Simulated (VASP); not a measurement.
Input:

```
CELL_PARAMETERS angstrom
      3.97428     0.00000     0.00000
      0.00000     3.97428     0.00000
      0.00000     0.00000     3.97428
ATOMIC_POSITIONS crystal
  Na 0.00000 0.00000 0.00000
  Nb 0.50000 0.50000 0.50000
  O  0.50000 0.50000 0.00000
  O  0.00000 0.50000 0.50000
  O  0.50000 0.00000 0.50000
```

Method: PBE GGA, VASP's PBE PAW potentials (set 64) (plane waves; VASP 6.6.1). Settings: 500 eV cut-off, 5×5×5 Γ-centred mesh, Gaussian smearing of 0.050 eV, potentials Na_pv Nb_sv O.

Question: What does the run give for the energy per atom (σ→0)?

Answer: 
* **energy per atom (σ→0)**: -7.793 eV/atom

The structure comes from a computed database's NaNbO3 entry (Pm-3m); how it stands against other phases isn't given here. It was relaxed first. The start is the result of an earlier pass.
